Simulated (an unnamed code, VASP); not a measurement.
# Cross-check of Zr16Sn between VASP and the unnamed code, part 2 of 2

Aim: how closely do two programs agree when they are given the same cell, functional and k mesh? The cell is taken from a series of runs on this material, whose earlier steps may have relaxed, scaled, displaced or heated it; both programs get it as it stands.

VASP 6.6.1 and the unnamed code.

So far: Set-up; the unnamed code: single point, PBE.

**3. VASP: single point, PBE**

Level of this step: PBE; plane waves and PAW (Sn_d, Zr_sv) (VASP).

The same cell, functional, mesh and smearing now go to VASP, with its own data sets.

Lines of VASP's logs that name or quote its potential files are left out.

The input, INCAR:

```
SYSTEM = Zr16Sn
PREC = Accurate
ENCUT = 400
EDIFF = 1E-06
NELM = 120
ISMEAR = -1
SIGMA = 0.05
LREAL = .FALSE.
ALGO = Normal
GGA = PE
NBANDS = 127
LASPH = .TRUE.
LORBIT = 11
LWAVE = .FALSE.
LCHARG = .FALSE.
ISIF = 2
LDIPOL = .TRUE.
IDIPOL = 3
DIPOL = 0.5 0.5 0.463
LVHAR = .TRUE.
GGA_COMPAT = .FALSE.
NELMDL = -8
KPAR = 4
```

The input, POSCAR:

```
Zr16Sn
1.0
    6.4600000000      0.0000000000      0.0000000000
    3.2300000000      5.5945241084      0.0000000000
    0.0000000000      0.0000000000     25.3050000000
Sn Zr
1 16
Direct
    0.3300328715      0.8351054068      0.6931355644
    0.0090396434      0.9957823486      0.5996376517
    0.4917065458      0.9957499620      0.5998125966
    0.9973610587      0.5016527623      0.6084423502
    0.4916102371      0.5131595436      0.5998973200
    0.8343735509      0.3382722407      0.5046022977
    0.3239716074      0.3382688482      0.5046143420
    0.8342406019      0.8277703031      0.5045958288
    0.3314588410      0.8344346429      0.4987457889
    0.0000000000      0.0000000000      0.3985378380
    0.5000000000      0.0000000000      0.3985378380
    0.0000000000      0.5000000000      0.3985378380
    0.5000000000      0.5000000000      0.3985378380
    0.8333333330      0.3333333330      0.2963841140
    0.3333333330      0.3333333330      0.2963841140
    0.8333333330      0.8333333330      0.2963841140
    0.3333333330      0.8333333330      0.2963841140
```

The input, KPOINTS:

```
Automatic mesh
0
Gamma
6 6 1
0 0 0
```

PAW data sets: Sn_d and Zr_sv (PBE family, release 64).

On the command line:

```sh
$ mpirun -np 4 vasp_std
```

Numbers of over 12 decimals in the logs are rounded to 6 here.

The log of the run:

```text
[banner, memory and clock lines left out]
running    4 mpi-ranks, on    1 nodes
 distrk:  each k-point on    1 cores,    4 groups
 distr:  one band on    1 cores,    1 groups

 POSCAR found type information on POSCAR SnZr
 POSCAR found :  2 types and      17 ions
|                                                                             |
|               ----> ADVICE to this user running VASP <----                  |
|                                                                             |
|     You have a (more or less) 'large supercell' and for larger cells it     |
|     might be more efficient to use real-space projection operators.         |
|     Therefore, try LREAL= Auto in the INCAR file.                           |
|     Mind: For very accurate calculation, you might also keep the            |
|     reciprocal projection scheme (i.e. LREAL=.FALSE.).                      |
|                                                                             |

 LDA part: xc-table for (Slater+PW92), standard interpolation
 POSCAR, INCAR and KPOINTS ok, starting setup
 FFT: planning ... GRIDC
 FFT: planning ... GRID_SOFT
 FFT: planning ... GRID
 WAVECAR not read
 entering main loop
       N       E                     dE             d eps       ncg     rms          rms(c)
DAV:   1     0.207930498299E+04    0.20793E+04   -0.93281E+04  6088   0.124E+03
DAV:   2     0.935207405441E+02   -0.19858E+04   -0.19341E+04  5684   0.416E+02
DAV:   3    -0.107935948646E+03   -0.20146E+03   -0.19426E+03  7963   0.105E+02
DAV:   4    -0.139738602948E+03   -0.31803E+02   -0.31334E+02  9104   0.370E+01
DAV:   5    -0.145167031905E+03   -0.54284E+01   -0.54136E+01  7848   0.113E+01
DAV:   6    -0.145336182320E+03   -0.16915E+00   -0.16854E+00  8592   0.296E+00
DAV:   7    -0.145352377430E+03   -0.16195E-01   -0.16168E-01  8488   0.788E-01
DAV:   8    -0.145353110098E+03   -0.73267E-03   -0.73093E-03  6832   0.158E-01    0.396E+01
DAV:   9    -0.193535101166E+03   -0.48182E+02   -0.18157E+02  7089   0.341E+01    0.315E+01
DAV:  10    -0.321223414037E+03   -0.12769E+03   -0.20094E+03  7416   0.412E+01    0.394E+01
DAV:  11    -0.155316188310E+03    0.16591E+03   -0.32082E+02  7652   0.331E+01    0.237E+01
DAV:  12    -0.140135855255E+03    0.15180E+02   -0.13515E+02  7352   0.163E+01    0.132E+01
DAV:  13    -0.134193711049E+03    0.59421E+01   -0.28320E+01  7648   0.766E+00    0.817E+00
DAV:  14    -0.134622515611E+03   -0.42880E+00   -0.65207E+00  7264   0.472E+00    0.686E+00
[...]
DAV:  34    -0.133729680807E+03   -0.12319E-04   -0.16950E-06  4024   0.381E-03    0.848E-03
DAV:  35    -0.133729687707E+03   -0.69007E-05   -0.10227E-06  3416   0.347E-03    0.345E-03
DAV:  36    -0.133729698939E+03   -0.11232E-04   -0.11340E-06  3392   0.351E-03    0.263E-03
DAV:  37    -0.133729711703E+03   -0.12764E-04   -0.54472E-07  3232   0.249E-03    0.326E-03
DAV:  38    -0.133729720593E+03   -0.88897E-05   -0.38717E-07  3272   0.179E-03    0.233E-03
DAV:  39    -0.133729723828E+03   -0.32346E-05   -0.23942E-07  2976   0.159E-03    0.986E-04
DAV:  40    -0.133729726002E+03   -0.21741E-05   -0.17654E-07  3016   0.123E-03    0.673E-04
DAV:  41    -0.133729726447E+03   -0.44510E-06   -0.60362E-08  2960   0.802E-04
   1 F= -.13372973E+03 E0= -.13363939E+03  d E =-.180680E+00
```

Parts of OUTCAR (step 3):

```text
ion  position               nearest neighbor table
   1  0.330  0.835  0.693-   5 2.97   2 2.97   3 2.97
   2  0.009  0.996  0.600-   1 2.97   6 3.07   8 3.08   5 3.12   3 3.12   9 3.13   4 3.24   4 3.24
                             3 3.34   5 3.34
   3  0.492  0.996  0.600-   1 2.97   7 3.08   8 3.08   5 3.12   2 3.12   9 3.13   4 3.24   4 3.24
                             2 3.34   5 3.34
   4  0.997  0.502  0.608-   8 3.20   6 3.20   7 3.20   3 3.24   5 3.24   5 3.24   2 3.24   2 3.24
                             3 3.24
   5  0.492  0.513  0.600-   1 2.97   7 3.08   6 3.08   2 3.12   3 3.12   9 3.13   4 3.24   4 3.24
                             3 3.34   2 3.34
   6  0.834  0.338  0.505-   2 3.07   5 3.08   8 3.16   7 3.16   4 3.20   9 3.23   9 3.24  12 3.25
                            13 3.27  10 3.28   7 3.30   8 3.30
   7  0.324  0.338  0.505-   3 3.08   5 3.08   6 3.16   8 3.16   4 3.20   9 3.23   9 3.23  12 3.24
                            13 3.28  11 3.28   8 3.30   6 3.30
   8  0.834  0.828  0.505-   2 3.08   3 3.08   6 3.16   7 3.16   4 3.20   9 3.23   9 3.24  12 3.25
                            11 3.27  10 3.28   7 3.30   6 3.30
   9  0.331  0.834  0.499-   2 3.13   3 3.13   5 3.13  10 3.14  11 3.15  13 3.15   8 3.23   6 3.23
                             7 3.23   7 3.23   6 3.24   8 3.24
  10  0.000  0.000  0.399-   9 3.14  14 3.19  17 3.19  16 3.19  12 3.23  12 3.23  13 3.23  13 3.23
                            11 3.23  11 3.23   8 3.28   6 3.28
  11  0.500  0.000  0.399-   9 3.15  15 3.19  16 3.19  17 3.19  13 3.23  12 3.23  13 3.23  12 3.23
                            10 3.23  10 3.23   8 3.27   7 3.28
  12  0.000  0.500  0.399-  16 3.19  15 3.19  14 3.19  10 3.23  10 3.23  11 3.23  11 3.23  13 3.23
                            13 3.23   7 3.24   6 3.25   8 3.25
  13  0.500  0.500  0.399-   9 3.15  17 3.19  14 3.19  15 3.19  11 3.23  10 3.23  11 3.23  10 3.23
                            12 3.23  12 3.23   6 3.27   7 3.28
  14  0.833  0.333  0.296-  10 3.19  13 3.19  12 3.19  16 3.23  16 3.23  17 3.23  17 3.23  15 3.23
                            15 3.23
  15  0.333  0.333  0.296-  11 3.19  12 3.19  13 3.19  17 3.23  16 3.23  17 3.23  16 3.23  14 3.23
                            14 3.23
  16  0.833  0.833  0.296-  12 3.19  11 3.19  10 3.19  14 3.23  14 3.23  15 3.23  15 3.23  17 3.23
                            17 3.23
  17  0.333  0.833  0.296-  13 3.19  10 3.19  11 3.19  15 3.23  14 3.23  15 3.23  14 3.23  16 3.23
                            16 3.23

  LATTYP: Found a hexagonal cell.
 ALAT       =     6.4600000000
 C/A-ratio  =     3.9171826626

 Subroutine GETGRP returns: Found  1 space group operations
 (whereof  1 operations were pure point group operations)

The static configuration has the point symmetry C_1 .

 Found     20 irreducible k-points:

   k-points           NKPTS =     20   k-points in BZ     NKDIM =     20   number of bands    NBANDS=    127

   dimension x,y,z NGX =    42 NGY =   42 NGZ =  168
   dimension x,y,z NGXF=    84 NGYF=   84 NGZF=  336

   ENCUT  =  400.0 eV  29.40 Ry    5.42 a.u.  10.53 10.53 41.27*2*pi/ulx,y,z

   NELECT =     206.0000    total number of electrons

 k-points in reciprocal lattice and weights: Automatic mesh
   0.00000000  0.00000000  0.00000000       0.028
   0.16666667  0.00000000  0.00000000       0.056
   0.16666667  0.16666667  0.00000000       0.056
   0.00000000  0.16666667  0.00000000       0.056
   0.33333333  0.00000000  0.00000000       0.056
   0.33333333  0.33333333  0.00000000       0.056
   0.00000000  0.33333333  0.00000000       0.056
   0.50000000 -0.00000000  0.00000000       0.028
   0.50000000  0.50000000  0.00000000       0.028
[...]
0.50000000 -0.33333333  0.00000000       0.056
  -0.33333333  0.33333333  0.00000000       0.056

 dipolmoment           0.000000      0.000000      0.076585 electrons x Angstroem

 average (electrostatic) potential at core
       1-104.9085       2 -82.1534       3 -82.1567       4 -82.6165       5 -82.1571
       6 -82.0282       7 -82.0296       8 -82.0275       9 -81.9160      10 -82.0325
      11 -82.0322      12 -82.0602      13 -82.0323      14 -82.3963      15 -82.3963
      16 -82.3963      17 -82.4100

 E-fermi :   1.5231

 k-point     1 :       0.0000    0.0000    0.0000
  band No.  band energies     occupation
    ...
     95       0.7371      2.00000
     96       1.0661      1.99979
     97       1.0671      1.99978
     98       1.2776      1.98536
     99       1.4121      1.80408
    100       1.8594      0.00240
    101       1.8633      0.00222
    102       1.8676      0.00203
    103       2.0395      0.00007
    104       2.0969      0.00002
    ...

 k-point     2 :       0.1667    0.0000    0.0000
  band No.  band energies     occupation
    ...
     95       0.7490      2.00000
     96       1.0636      1.99980
     97       1.0938      1.99963
     98       1.2539      1.99086
     99       1.3495      1.93978
    100       1.7045      0.05176
    101       1.7854      0.01049
    102       1.8042      0.00722
    103       1.8364      0.00379
    104       1.9114      0.00085
    ...

 k-point     3 :       0.1667    0.1667    0.0000
  band No.  band energies     occupation
    ...
     95       0.7501      2.00000
     96       1.0610      1.99981
     97       1.0957      1.99961
     98       1.2537      1.99090
     99       1.3489      1.94045
    100       1.7066      0.04969
    101       1.7816      0.01131
    102       1.8047      0.00714
    103       1.8380      0.00368
    104       1.9114      0.00085
    ...

  Total       -7.7580106     -7.8020333     -5.6394270     -0.0438088     -0.0535224      0.0860010
  in kB      -13.5912357    -13.6683588     -9.8796953     -0.0767486     -0.0937657      0.1506648
  external PRESSURE =     -12.3797632 kB  Pullay stress =       0.0000000 kB

  energy-cutoff  :      400.00
  volume of cell :      914.54
      direct lattice vectors                 reciprocal lattice vectors
     6.460000000  0.000000000  0.000000000     0.154798762 -0.089373107  0.000000000
     3.230000000  5.594524108  0.000000000     0.000000000  0.178746213  0.000000000
     0.000000000  0.000000000 25.305000000     0.000000000  0.000000000  0.039517882

 POSITION                                       TOTAL-FORCE (eV/Angst)
 -----------------------------------------------------------------------------------
      4.82940      4.67202     17.53980        -0.000128      0.005624      0.013087
      3.27477      5.57093     15.17383        -0.001185     -0.001773      0.011331
      6.39270      5.57075     15.17826         0.004379      0.002818      0.001413
      8.06329      2.80651     15.39663         0.002004     -0.001080      0.000616
      4.83331      2.87088     15.18040         0.003091     -0.013273     -0.015735
      6.48267      1.89247     12.76896         0.000797     -0.002895      0.000606
      3.18546      1.89245     12.76927         0.002554     -0.001842      0.009005
      8.06289      4.63098     12.76880         0.009151     -0.001055     -0.003713
      4.83645      4.66826     12.62076        -0.001577     -0.000449      0.000667
      0.00000      0.00000     10.08500        -0.098523      0.056870     -0.603955
      3.23000      0.00000     10.08500         0.092647      0.060176     -0.602970
      1.61500      2.79726     10.08500        -0.002424      0.001702     -0.177988
      4.84500      2.79726     10.08500        -0.003683     -0.109874     -0.601057
      6.46000      1.86484      7.50000        -0.008007     -0.002666      0.497127
      3.23000      1.86484      7.50000         0.003872     -0.002132      0.496082
      8.07500      4.66210      7.50000        -0.001471      0.008718      0.497188
      4.84500      4.66210      7.50000        -0.001498      0.001131      0.478296
 -----------------------------------------------------------------------------------
    total drift:                                0.000680     -0.000438      0.000481

  FREE ENERGIE OF THE ION-ELECTRON SYSTEM (eV)
  ---------------------------------------------------
  free  energy   TOTEN  =      -133.7297264468 eV

  energy  without entropy=     -133.5490468231  energy(sigma->0) =     -133.63938663

 vacuum level on the upper side and lower side of the slab         6.100         5.716

 total charge
# of ion       s       p       d       tot
------------------------------------------
    1        1.257   1.021   9.947  12.226
    2        2.233   5.949   1.643   9.826
    3        2.233   5.949   1.643   9.825
    4        2.229   5.933   1.582   9.744
    5        2.233   5.949   1.642   9.824
    6        2.232   5.959   1.624   9.815
    7        2.232   5.959   1.623   9.814
    8        2.232   5.959   1.624   9.815
    9        2.236   5.966   1.641   9.843
   10        2.229   5.960   1.610   9.799
   11        2.229   5.960   1.610   9.799
   12        2.227   5.960   1.606   9.793
   13        2.229   5.960   1.610   9.799
   14        2.236   5.930   1.608   9.774
   15        2.236   5.930   1.608   9.774
   16        2.236   5.930   1.608   9.774
   17        2.237   5.931   1.605   9.773
--------------------------------------------------
tot         36.976  96.208  35.835 169.019

[... 3 further parts left out ...]
```

**4. Side by side**

Known differences besides the potentials themselves: the cutoff is 420 eV in the unnamed code and 400 eV in VASP. Total energies have different zeros and are not compared.

The two programs side by side:

```
                                   quantity  unnamed  VASP  difference
 work function, lower of the two faces (eV)    4.19  4.19        0.00
work function, higher of the two faces (eV)    4.58  4.58        0.00
```

Forces on 10 of the 17 atoms, those with the largest forces and the largest differences (eV/Å; atoms numbered as in POSCAR):

```
atom         unnamed x, y, z            VASP x, y, z
 Sn1    -0.001, 0.006, 0.008     0.000, 0.006, 0.013
 Zr2    0.000, -0.003, 0.008   -0.001, -0.002, 0.011
 Zr3    0.003, 0.002, -0.001     0.004, 0.003, 0.001
Zr10   -0.098, 0.057, -0.602   -0.099, 0.057, -0.604
Zr11    0.092, 0.060, -0.601    0.093, 0.060, -0.603
Zr13  -0.004, -0.110, -0.599  -0.004, -0.110, -0.601
Zr14   -0.008, -0.003, 0.500   -0.008, -0.003, 0.497
Zr15    0.004, -0.002, 0.499    0.004, -0.002, 0.496
Zr16    -0.001, 0.008, 0.500    -0.001, 0.009, 0.497
Zr17    -0.001, 0.001, 0.481    -0.001, 0.001, 0.478
```

The forces differ by 1.6 meV/Å r.m.s., which is 0.8 % of the r.m.s. force of 0.204 eV/Å (both taken over all components). Where the cell holds vacuum, a pressure given here is an average over it and none of the material.

**5. Summary of results**

| Item | Value |
| --- | --- |
| r.m.s. force difference (single point, PBE) | 0.76 % of the r.m.s. force |

In words: The r.m.s. force difference is 0.76 % of the r.m.s. force (single point, PBE), within the 3 % picked in this series as the mark of a large difference. How closely two codes agree says nothing of how well the functional describes the real material.

[Lines on the potential files, build, host, timing and source positions are cut from VASP's logs without a mark.]

[Logs are printed without paths, hosts, clocks, repeated set-up lines and the standing remarks that a program may print on its own settings, such as how far it seeks lower states.]

[Hosts, paths, dates, database ids (printed as entryN), source tags and the programs' standing remarks are cut or masked in the printed files.]

[VASP runs that did not converge can be left out without a line of their own.]
